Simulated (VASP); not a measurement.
# A VASP study of BaY (PW91): structure first, properties next, part 2 of 8

What structure does BaY take at this level, and what are its properties? The cell is invented: other elements were put on sites of a known structure type. It may not be a known or stable phase.

VASP 6.6.1, plane waves and PAW; the level of theory is named at each step.

So far: Starting point; Rough relaxation of the start cell.

### 2. Rough relaxation of the start cell (continued)

Level of this step: PW91; plane waves and PAW (Ba_sv, Y_sv); invented cell (VASP).

OUTCAR, selected parts (step 2):

```text
ion  position               nearest neighbor table
   1  0.500  0.000  0.300-   3 2.84   4 2.84   4 2.84   3 2.84   2 3.92   2 3.92   2 3.92   2 3.92
                             2 4.71   2 4.71   2 4.71   2 4.71
   2  0.000  0.500  0.700-   3 2.84   4 2.84   3 2.84   4 2.84   1 3.92   1 3.92   1 3.92   1 3.92
                             1 4.71   1 4.71   1 4.71   1 4.71
   3  0.000  0.000  0.000-   1 2.84   2 2.84   2 2.84   1 2.84   4 3.15   4 3.15   4 3.15   4 3.15

  LATTYP: Found a simple tetragonal cell.
 ALAT       =     4.4587797100
 C/A-ratio  =     1.3100436891

 Subroutine GETGRP returns: Found 16 space group operations
 (whereof  8 operations were pure point group operations)

The static configuration has the point symmetry D_2d.
 The point group associated with its full space group is D_4h.

 Found     12 irreducible k-points:

   k-points           NKPTS =     12   k-points in BZ     NKDIM =     12   number of bands    NBANDS=     27

   dimension x,y,z NGX =    24 NGY =   24 NGZ =   30
   dimension x,y,z NGXF=    48 NGYF=   48 NGZF=   60

   ENCUT  =  400.0 eV  29.40 Ry    5.42 a.u.   7.27  7.27  9.53*2*pi/ulx,y,z

   NELECT =      42.0000    total number of electrons

 k-points in reciprocal lattice and weights: Automatic mesh
   0.00000000  0.00000000  0.00000000       0.021
   0.25000000  0.00000000  0.00000000       0.083
   0.50000000  0.00000000  0.00000000       0.042
   0.25000000  0.25000000  0.00000000       0.083
   0.50000000  0.25000000  0.00000000       0.083
   0.50000000  0.50000000  0.00000000       0.021
   0.00000000  0.00000000  0.33333333       0.042
   0.25000000  0.00000000  0.33333333       0.167
   0.50000000  0.00000000  0.33333333       0.083
   0.25000000  0.25000000  0.33333333       0.167
   0.50000000  0.25000000  0.33333333       0.167
   0.50000000  0.50000000  0.33333333       0.042

 average (electrostatic) potential at core
       1 -37.7908       2 -37.7908       3 -39.1479       4 -39.1479

 E-fermi :   2.4713

 k-point     1 :       0.0000    0.0000    0.0000
  band No.  band energies     occupation
    ...
     19       1.2401      2.00000
     20       1.4146      2.00000
     21       1.8605      2.00014
     22       1.8605      2.00014
     23       1.9548      2.00159
     24       4.0955     -0.00000
     25       4.1738     -0.00000
     26       4.1738     -0.00000
     27       4.7841     -0.00000

 k-point     2 :       0.2500    0.0000    0.0000
  band No.  band energies     occupation
    ...
     19       1.5904      2.00000
     20       1.6653      2.00000
     21       2.1007      2.02497
     22       2.1369      2.03958
     23       2.2582      2.06128
     24       3.6771     -0.00000
     25       3.9407     -0.00000
     26       3.9740     -0.00000
     27       4.0609     -0.00000

 k-point     3 :       0.5000    0.0000    0.0000
  band No.  band energies     occupation
    ...
     16     -10.7525      2.00000
     17       0.3784      2.00000
     18       0.3785      2.00000
     19       2.1760      2.05739
     20       2.1760      2.05740
     21       2.7774     -0.05253
     22       2.7774     -0.05253
     23       2.9027     -0.00931
     24       2.9027     -0.00931
     25       3.0343     -0.00051
    ...

  Total        0.0289738      0.0289738      0.0685814      0.0000000      0.0000000      0.0000000
  in kB        0.2691147      0.2691147      0.6369974      0.0000000      0.0000000      0.0000000
  external PRESSURE =       0.3917423 kB  Pullay stress =       0.0000000 kB

  energy-cutoff  :      400.00
  volume of cell :      172.50
      direct lattice vectors                 reciprocal lattice vectors
     5.470740941  0.000000000  0.000000000     0.182790597  0.000000000  0.000000000
     0.000000000  5.470740941  0.000000000     0.000000000  0.182790597  0.000000000
     0.000000000 -0.000000000  5.763510245     0.000000000 -0.000000000  0.173505374

 POSITION                                       TOTAL-FORCE (eV/Angst)
 -----------------------------------------------------------------------------------
      2.73537     -0.00000      2.85779         0.000000     -0.000000      0.036653
      0.00000      2.73537      2.90572         0.000000      0.000000     -0.036653
      0.00000      0.00000      0.00000         0.000000     -0.000000      0.000000
      2.73537      2.73537      0.00000        -0.000000      0.000000      0.000000
 -----------------------------------------------------------------------------------
    total drift:                                0.000000     -0.000000     -0.000000

  FREE ENERGIE OF THE ION-ELECTRON SYSTEM (eV)
  ---------------------------------------------------
  free  energy   TOTEN  =       -15.3732606181 eV

  energy  without entropy=      -15.3653762688  energy(sigma->0) =      -15.37063250

 reached required accuracy - stopping structural energy minimisation

 total charge
# of ion       s       p       d       f       tot
--------------------------------------------------
    1        2.074   5.516   0.431   0.000   8.021
    2        2.074   5.516   0.431   0.000   8.021
    3        2.291   6.111   0.834   0.003   9.238
    4        2.291   6.111   0.834   0.003   9.238
--------------------------------------------------
tot          8.729  23.254   2.529   0.005  34.518

[... 3 further parts left out ...]
```

CONTCAR:

```
BaY
   1.00000000000000
     5.4707409409604280    0.0000000000000000    0.0000000000000000
     0.0000000000000000    5.4707409409604280    0.0000000000000000
     0.0000000000000000   -0.0000000000000000    5.7635102449681845
  Ba              Y
     2     2
Direct
     0.5000000000000000    0.0000000000000000    0.4958420314155113
     0.0000000000000000    0.5000000000000000    0.5041579685844887
     0.0000000000000000    0.0000000000000000    0.0000000000000000
     0.5000000000000000    0.5000000000000000    0.0000000000000000
```

The k-mesh is coarse for a metal. Harder data sets than Ba_sv exist (the GW ones), and pressures, volumes and forces can shift noticeably with them. This relaxation is a rough one on cheap settings, only to bring the start near its minimum. The PAW data sets were made with PBE, which is usual practice but a small mismatch for other functionals. After so large a change of volume the plane waves of the start cell no longer fit, so the final stress carries a basis-set error. The run keeps the 16 symmetry operations of its start, so it cannot find a distortion of lower symmetry.

The steps of the relaxation:

```csv
step,energy less that of the first step (eV),largest force (eV/Å),pressure (GPa),volume (Å³)
1,0.0000,3.6043,17.35,116.13
2,-3.1854,1.2990,0.54,177.08
3,-3.3930,1.1813,-0.19,186.11
4,-3.3928,0.9604,-1.50,205.05
5,-3.4168,1.0880,-0.77,193.69
6,-3.5680,1.0470,-0.61,188.90
7,-3.9810,0.9625,-0.15,174.96
8,-4.3969,0.5823,2.81,148.83
9,-4.5264,0.5244,2.36,151.97
10,-4.7706,0.1769,1.21,161.55
11,-4.6504,0.4321,-1.01,181.38
12,-4.8182,0.0152,0.52,168.19
13,-4.8184,0.0282,0.46,168.68
14,-4.8285,0.0094,0.23,170.78
15,-4.8357,0.0337,-0.19,174.70
16,-4.8358,0.0302,-0.15,174.36
17,-4.8383,0.0331,-0.08,173.69
18,-4.8399,0.0367,0.04,172.50
```

```csv
cell as run,before,after,change
a (Å),4.459,5.471,+22.7 %
b (Å),4.459,5.471,+22.7 %
c (Å),5.841,5.764,-1.3 %
volume (Å³/atom),29.03,43.12,+48.5 %
```

The atoms that moved most (Å, as changes of fractional coordinates times the final cell):

```csv
atom,dx,dy,dz,length
Ba2,0.000,0.000,-1.129,1.129
Ba1,0.000,0.000,1.129,1.129
```

The relaxed structure:

```
Ba Y
1.0
     5.47074    0.00000    0.00000
     0.00000    5.47074    0.00000
     0.00000    0.00000    5.76351
Ba Y
2 2
Cartesian
  2.7354 0.0000 2.8578
  0.0000 2.7354 2.9057
  0.0000 0.0000 0.0000
  2.7354 2.7354 0.0000
```

This step gave:

- electrons: 42
- bands: 27
- irreducible k-points: 12
- symmetry operations: 16
- free energy (TOTEN): -15.37 eV
- energy at zero smearing: -15.37 eV
- Fermi energy: 2.471 eV
- pressure: 0.03917 GPa
- metallic: yes
- SCF cycles over all ionic steps: 625

It ends with a largest force of 0.037 eV/Å and a pressure of 0.04 GPa.

### 3. Full relaxation (PW91)

Properties are meant for the cell that this level of theory prefers, so cell and atoms are relaxed first (ISIF = 3) until forces and stress are small; EDIFFG sets the threshold.

File INCAR:

```
SYSTEM = BaY
PREC = Accurate
ENCUT = 400
EDIFF = 1E-06
NELM = 100
ISMEAR = 1
SIGMA = 0.2
LREAL = .FALSE.
ALGO = Normal
GGA = 91
NBANDS = 27
LORBIT = 11
LWAVE = .FALSE.
LCHARG = .FALSE.
KPAR = 2
IBRION = 2
NSW = 60
ISIF = 3
EDIFFG = -0.01
```

File POSCAR:

```
BaY
1.0
    5.4707409410      0.0000000000      0.0000000000
    0.0000000000      5.4707409410      0.0000000000
    0.0000000000      0.0000000000      5.7635102450
Ba Y
2 2
Direct
    0.5000000000      0.0000000000      0.4958420314
    0.0000000000      0.5000000000      0.5041579686
    0.0000000000      0.0000000000      0.0000000000
    0.5000000000      0.5000000000      0.0000000000
```

File KPOINTS:

```
Automatic mesh
0
Gamma
5 5 5
0 0 0
```

Potentials, in the order of the species: Ba_sv and Y_sv (PBE family, release 64).

Started as:

```
$ mpirun -np 2 vasp_std
```

What it wrote:

```text
[banner, memory and clock lines left out]
running    2 mpi-ranks, on    1 nodes
 distrk:  each k-point on    1 cores,    2 groups
 distr:  one band on    1 cores,    1 groups

 POSCAR found type information on POSCAR BaY
 POSCAR found :  2 types and       4 ions
 [... a notice as in an earlier step ...]

 LDA part: xc-table for (Slater(with rela. corr.)+CA(PZ))
 , standard interpolation
 POSCAR, INCAR and KPOINTS ok, starting setup
 FFT: planning ... GRIDC
 FFT: planning ... GRID_SOFT
 FFT: planning ... GRID
 WAVECAR not read
 entering main loop
       N       E                     dE             d eps       ncg     rms          rms(c)
DAV:   1     0.237836290668E+03    0.23784E+03   -0.17059E+04   980   0.114E+03
DAV:   2    -0.345482693098E+00   -0.23818E+03   -0.23425E+03  1422   0.267E+02
DAV:   3    -0.164622972861E+02   -0.16117E+02   -0.15631E+02  1437   0.551E+01
DAV:   4    -0.173417784173E+02   -0.87948E+00   -0.87453E+00  1552   0.105E+01
DAV:   5    -0.173573313702E+02   -0.15553E-01   -0.15499E-01  1341   0.144E+00    0.208E+01
DAV:   6    -0.154374353300E+02    0.19199E+01   -0.87975E+00  1218   0.660E+00    0.151E+01
DAV:   7    -0.154351411414E+02    0.22942E-02   -0.12600E+00  1402   0.318E+00    0.744E+00
DAV:   8    -0.154475872696E+02   -0.12446E-01   -0.16900E-01  1329   0.171E+00    0.110E+00
DAV:   9    -0.154466357810E+02    0.95149E-03   -0.29764E-02  1325   0.517E-01    0.344E-01
DAV:  10    -0.154456105927E+02    0.10252E-02   -0.47058E-03  1168   0.276E-01    0.153E-01
DAV:  11    -0.154456308037E+02   -0.20211E-04   -0.77956E-04  1328   0.123E-01    0.457E-02
DAV:  12    -0.154456286218E+02    0.21819E-05   -0.40982E-05  1396   0.291E-02    0.189E-02
DAV:  13    -0.154456299817E+02   -0.13599E-05   -0.23541E-06  1000   0.748E-03    0.121E-02
DAV:  14    -0.154456286866E+02    0.12951E-05   -0.43279E-06   943   0.917E-03    0.211E-03
DAV:  15    -0.154456284367E+02    0.24985E-06   -0.37591E-07   662   0.363E-03
   1 F= -.15445628E+02 E0= -.15446031E+02  d E =-.154456E+02
 curvature:   0.00 expect dE= 0.000E+00 dE for cont linesearch  0.000E+00
 trial: gam= 0.00000 g(F)=  0.145E-03 g(S)=  0.166E-02 ort = 0.000E+00 (trialstep = 0.100E+01)
 search vector abs. value=  0.181E-02
 bond charge predicted
       N       E                     dE             d eps       ncg     rms          rms(c)
DAV:   1    -0.154644778992E+02   -0.18849E-01   -0.42893E-01  1296   0.363E+00    0.786E-01
DAV:   2    -0.154499484100E+02    0.14529E-01   -0.44348E-02  1134   0.110E+00    0.411E-01
DAV:   3    -0.154458237282E+02    0.41247E-02   -0.28875E-02  1298   0.710E-01    0.204E-01
DAV:   4    -0.154462932469E+02   -0.46952E-03   -0.19811E-03  1306   0.179E-01    0.122E-01
DAV:   5    -0.154468049892E+02   -0.51174E-03   -0.10379E-03  1489   0.113E-01    0.466E-02
DAV:   6    -0.154468156744E+02   -0.10685E-04   -0.47233E-05  1228   0.305E-02    0.313E-02
DAV:   7    -0.154468461043E+02   -0.30430E-04   -0.42552E-05  1110   0.352E-02    0.200E-02
DAV:   8    -0.154468445101E+02    0.15942E-05   -0.71446E-06  1055   0.126E-02    0.591E-03
DAV:   9    -0.154468447521E+02   -0.24198E-06   -0.44213E-07   565   0.328E-03
   2 F= -.15446845E+02 E0= -.15447289E+02  d E =-.121632E-02
[... from here on, the cycles between the ionic steps are left out ...]
   3 F= -.15447008E+02 E0= -.15447480E+02  d E =-.137998E-02
   4 F= -.15447010E+02 E0= -.15447480E+02  d E =-.138149E-02
   5 F= -.15446969E+02 E0= -.15447426E+02  d E =-.134100E-02
   6 F= -.15447006E+02 E0= -.15447474E+02  d E =-.137755E-02
   7 F= -.15446998E+02 E0= -.15447460E+02  d E =-.136929E-02
   8 F= -.15447007E+02 E0= -.15447473E+02  d E =-.137825E-02
   9 F= -.15447133E+02 E0= -.15447589E+02  d E =-.126471E-03
  10 F= -.15447438E+02 E0= -.15447860E+02  d E =-.430859E-03
 curvature:  -3.17 expect dE=-0.147E-03 dE for cont linesearch -0.146E-03
 ZBRENT: increasing intervall
 opt :  10.9398  next Energy=   -15.447718 (dE=-0.711E-03)
 bond charge predicted
       N       E                     dE             d eps       ncg     rms          rms(c)
DAV:   1    -0.154472093676E+02    0.22832E-03   -0.44233E-01   995   0.260E+00    0.146E-01
DAV:   2    -0.154477621876E+02   -0.55282E-03   -0.10529E-02  1145   0.415E-01    0.671E-02
DAV:   3    -0.154477331260E+02    0.29062E-04   -0.64198E-04  1431   0.894E-02    0.302E-02
DAV:   4    -0.154477220317E+02    0.11094E-04   -0.70645E-05  1380   0.356E-02    0.170E-02
DAV:   5    -0.154477225549E+02   -0.52315E-06   -0.35057E-06  1044   0.787E-03
  11 F= -.15447723E+02 E0= -.15448078E+02  d E =-.715866E-03
 curvature:  -6.09 expect dE=-0.528E-04 dE for cont linesearch -0.457E-05
 trial: gam= 0.03182 g(F)=  0.105E-05 g(S)=  0.761E-05 ort = 0.969E-05 (trialstep = 0.306E+01)
 search vector abs. value=  0.941E-05
 reached required accuracy - stopping structural energy minimisation
```

Elapsed: 4.1 min, on 2 MPI ranks of AMD EPYC 7R43, shared host; peak memory 0.42 GiB.

OUTCAR, selected parts (step 3):

```text
  LATTYP: Found a simple tetragonal cell.
 ALAT       =     5.4707409410
 C/A-ratio  =     1.0535154757

 Found     18 irreducible k-points:

   k-points           NKPTS =     18   k-points in BZ     NKDIM =     18   number of bands    NBANDS=     27

   dimension x,y,z NGX =    36 NGY =   36 NGZ =   40
   dimension x,y,z NGXF=    72 NGYF=   72 NGZF=   80

   ENCUT  =  400.0 eV  29.40 Ry    5.42 a.u.   8.92  8.92  9.40*2*pi/ulx,y,z

   NELECT =      42.0000    total number of electrons

 E-fermi :   2.5123

 k-point     1 :       0.0000    0.0000    0.0000
  band No.  band energies     occupation
    ...
     19       1.2698      2.00000
     20       1.4321      2.00000
     21       1.8896      2.00010
     22       1.8896      2.00010
     23       1.9777      2.00103
     24       4.1591     -0.00000
     25       4.2238     -0.00000
     26       4.2238     -0.00000
     27       4.7209     -0.00000

 k-point     2 :       0.2000    0.0000    0.0000
  band No.  band energies     occupation
    ...
     19       1.5367      2.00000
     20       1.5562      2.00000
     21       2.0458      2.00474
     22       2.0729      2.00804
     23       2.1783      2.03974
     24       3.8845     -0.00000
     25       4.2081     -0.00000
     26       4.2261     -0.00000
     27       4.3313     -0.00000

  Total       -0.0152939     -0.0152939     -0.0127892      0.0000000      0.0000000     -0.0000000
  in kB       -0.1435429     -0.1435429     -0.1200345      0.0000000      0.0000000     -0.0000000
  external PRESSURE =      -0.1357067 kB  Pullay stress =       0.0000000 kB

  energy-cutoff  :      400.00
  volume of cell :      170.71
      direct lattice vectors                 reciprocal lattice vectors
     5.457213877  0.000000000  0.000000000     0.183243689  0.000000000  0.000000000
     0.000000000  5.457213877 -0.000000000     0.000000000  0.183243689  0.000000000
    -0.000000000  0.000000000  5.731997069    -0.000000000  0.000000000  0.174459266

 POSITION                                       TOTAL-FORCE (eV/Angst)
 -----------------------------------------------------------------------------------
      2.72861      0.00000      2.86365        -0.000000      0.000000      0.003304
     -0.00000      2.72861      2.86835         0.000000     -0.000000     -0.003304
      5.45721      0.00000      0.00000        -0.000000      0.000000      0.000000
      2.72861      2.72861      0.00000         0.000000     -0.000000      0.000000
 -----------------------------------------------------------------------------------
    total drift:                                0.000000      0.000000     -0.000000

  FREE ENERGIE OF THE ION-ELECTRON SYSTEM (eV)
  ---------------------------------------------------
  free  energy   TOTEN  =       -15.4477225549 eV

  energy  without entropy=      -15.4487898644  energy(sigma->0) =      -15.44807832

 total charge
# of ion       s       p       d       f       tot
--------------------------------------------------
    1        2.074   5.510   0.443   0.000   8.028
    2        2.074   5.510   0.443   0.000   8.028
    3        2.293   6.107   0.842   0.003   9.245
    4        2.293   6.107   0.842   0.003   9.245
--------------------------------------------------
tot          8.735  23.235   2.570   0.006  34.546

[... 3 parts as in an earlier step ...]

[... 7 further parts left out ...]
```

CONTCAR:

```
BaY
   1.00000000000000
     5.4572138772599885    0.0000000000000000    0.0000000000000000
     0.0000000000000000    5.4572138772599885   -0.0000000000000000
    -0.0000000000000000    0.0000000000000000    5.7319970691639046
  Ba              Y
     2     2
Direct
     0.5000000000000000    0.0000000000000000    0.4995906170843587
     0.0000000000000000    0.5000000000000000    0.5004093829156413
     1.0000000000000000    0.0000000000000000    0.0000000000000000
     0.5000000000000000    0.5000000000000000    0.0000000000000000
```

The steps of the relaxation:

```csv
step,energy less that of the first step (eV),largest force (eV/Å),pressure (GPa),volume (Å³)
1,0.0000,0.0388,-0.20,172.50
2,-0.0012,0.0355,-0.06,171.17
3,-0.0014,0.0337,0.02,170.42
4,-0.0014,0.0338,0.02,170.46
5,-0.0013,0.0347,-0.03,170.81
6,-0.0014,0.0338,0.02,170.50
7,-0.0014,0.0343,-0.01,170.66
8,-0.0014,0.0341,0.01,170.54
9,-0.0015,0.0309,0.01,170.56
10,-0.0018,0.0217,0.00,170.61
11,-0.0021,0.0033,-0.01,170.71
```

```csv
cell as run,before,after,change
a (Å),5.471,5.457,-0.2 %
b (Å),5.471,5.457,-0.2 %
c (Å),5.764,5.732,-0.5 %
volume (Å³/atom),43.12,42.68,-1.0 %
```

The atoms that moved most (Å, as changes of fractional coordinates times the final cell):

```csv
atom,dx,dy,dz,length
Ba1,0.000,0.000,0.021,0.021
Ba2,0.000,0.000,-0.021,0.021
```

Final coordinates:

```xyz
4
Lattice="5.4572 0.0000 0.0000 0.0000 5.4572 0.0000 0.0000 0.0000 5.7320" Properties=species:S:1:pos:R:3 pbc="T T T"
Ba    2.7286    0.0000    2.8637
Ba    0.0000    2.7286    2.8683
Y     0.0000    0.0000    0.0000
Y     2.7286    2.7286    0.0000
```

This step gave:

| Item | Value |
| --- | --- |
| irreducible k-points | 18 |
| free energy (TOTEN) | -15.45 eV |
| energy at zero smearing | -15.45 eV |
| Fermi energy | 2.512 eV |
| pressure | -0.01357 GPa |
| SCF cycles over all ionic steps | 74 |

It ends with a largest force of 0.003 eV/Å and a pressure of -0.01 GPa.

(Continued in part 3 of 8.)

[Lines on the potential files, build, host, timing and source positions are cut from VASP's logs without a mark.]

[Logs are printed without paths, hosts, clocks, repeated set-up lines and the standing remarks that a program may print on its own settings, such as how far it seeks lower states.]

[Hosts, paths, dates, database ids (printed as entryN), source tags and the programs' standing remarks are cut or masked in the printed files.]

[A measured line is paired with the nearest computed mode of its activity, which favours agreement.]

[In band tables of VASP the shares of atoms and orbitals are scaled to a sum of 1 inside the atoms' spheres.]
